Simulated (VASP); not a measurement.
A run of VASP 6.6.1:

INCAR

```
SYSTEM = TiTeS
PREC = Accurate ; ENCUT = 520
EDIFF = 1E-7 ; ISMEAR = 0
SIGMA = 0.05 ; LREAL = .FALSE.
LASPH = .TRUE. ; NELM = 100
ALGO = Fast ; ISIF = 2
LWAVE = .FALSE. ; LCHARG = .FALSE.
LDIPOL = .TRUE. ; IDIPOL = 3
DIPOL = 0.5 0.5 0.398 ; GGA = PE
IVDW = 12 ; NBANDS = 33
```

The input KPOINTS:

```
Automatic mesh
0
G
  12 12 1
  0 0 0
```

Contents of POSCAR:

```
TiTeS
1.0
    3.5046557819      0.0000000000      0.0000000000
   -1.7523278910      3.0351209386      0.0000000000
    0.0000000000      0.0000000000     24.0051849864
Ti S Te
2 2 2
Direct
    0.0000000000      0.0000000000      0.2689289903
    0.1666666667      0.6666666667      0.5456438957
    0.3333333333      0.6666666667      0.3229549157
    0.5000000000      1.3333333333      0.5996698211
    0.3333333333      0.6666666667      0.1874595010
    0.5000000000      1.3333333333      0.4641744065
```

Potentials or basis: VASP PAW PBE potentials, release 64 (Ti_sv, S, Te).

Launch:

```sh
$ cat potpaw_PBE.64/Ti_sv/POTCAR potpaw_PBE.64/S/POTCAR potpaw_PBE.64/Te/POTCAR > POTCAR
$ mpirun -np 1 vasp_std > vasp.out
```

Hardware: 1 thread of Intel(R) Xeon(R) 6975P-C (Granite Rapids), on a shared host.

Problem. Estimate the wall time of this run.

Solution. Run time: 23 min on 1 thread of Intel(R) Xeon(R) 6975P-C (Granite Rapids), on a shared host, peak memory 0.76 GiB. Counts: scf iterations 46, k points 74.
